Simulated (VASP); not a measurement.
A convergence study with VASP on ZrC (rock salt): a few settings are varied, all else stays as given below, so the limit is that of these other settings. The cell's lengths are 1 % over those of the tabulated start and one atom is moved, so it is off equilibrium.

```xyz
2
Lattice="0.0000 2.3735 2.3735 2.3735 0.0000 2.3735 2.3735 2.3735 0.0000" Properties=species:S:1:pos:R:3 pbc="T T T"
Zr     0.0000     0.0000     0.0000
C      2.4341     2.3735     2.3735
```

Calculation: PBE GGA, VASP's PBE PAW potentials (set 64) (plane waves; VASP). The last row used: 900 eV cut-off, 11×11×11 Γ-centred mesh, first-order Methfessel-Paxton smearing of 0.10 eV, potentials Zr_sv C_h.

Energies of different potentials or hybrids have different zeros.

| setting | E (eV/atom) | pressure (GPa) | largest force (eV/Å) | plane waves |
|---|---|---|---|---|
| ENCUT = 300, POTCAR Zr_sv C | -9.7241 | -10.86 | 0.326 | 331 |
| ENCUT = 400, POTCAR Zr_sv C | -9.7226 | -5.50 | 0.343 | 531 |
| ENCUT = 520, POTCAR Zr_sv C | -9.7199 | -4.61 | 0.342 | 736 |
| ENCUT = 700, POTCAR Zr_sv C | -9.7211 | -4.69 | 0.342 | 1139 |
| ENCUT = 900, POTCAR Zr_sv C | -9.7218 | -4.32 | 0.341 | 1653 |
| ENCUT = 300, POTCAR Zr_sv C_s | -9.7169 | -5.47 | 0.339 | 331 |
| ENCUT = 400, POTCAR Zr_sv C_s | -9.7202 | -4.83 | 0.340 | 531 |
| ENCUT = 520, POTCAR Zr_sv C_s | -9.7219 | -4.68 | 0.341 | 736 |
| ENCUT = 700, POTCAR Zr_sv C_s | -9.7223 | -4.59 | 0.341 | 1139 |
| ENCUT = 900, POTCAR Zr_sv C_s | -9.7223 | -4.30 | 0.341 | 1653 |
| ENCUT = 300, POTCAR Zr_sv C_h | -9.5211 | -28.32 | 0.348 | 331 |
| ENCUT = 400, POTCAR Zr_sv C_h | -9.6053 | -19.12 | 0.365 | 531 |
| ENCUT = 520, POTCAR Zr_sv C_h | -9.6842 | -10.92 | 0.349 | 736 |
| ENCUT = 700, POTCAR Zr_sv C_h | -9.7181 | -5.81 | 0.341 | 1139 |
| ENCUT = 900, POTCAR Zr_sv C_h | -9.7221 | -4.40 | 0.341 | 1653 |

Left out are rungs that failed or repeat a setting and relaxations that didn't move; long series are thinned to 24 rows.

The compound is ZrC in the rock salt structure. The cell was not relaxed at this level, it is distorted from the ideal structure.
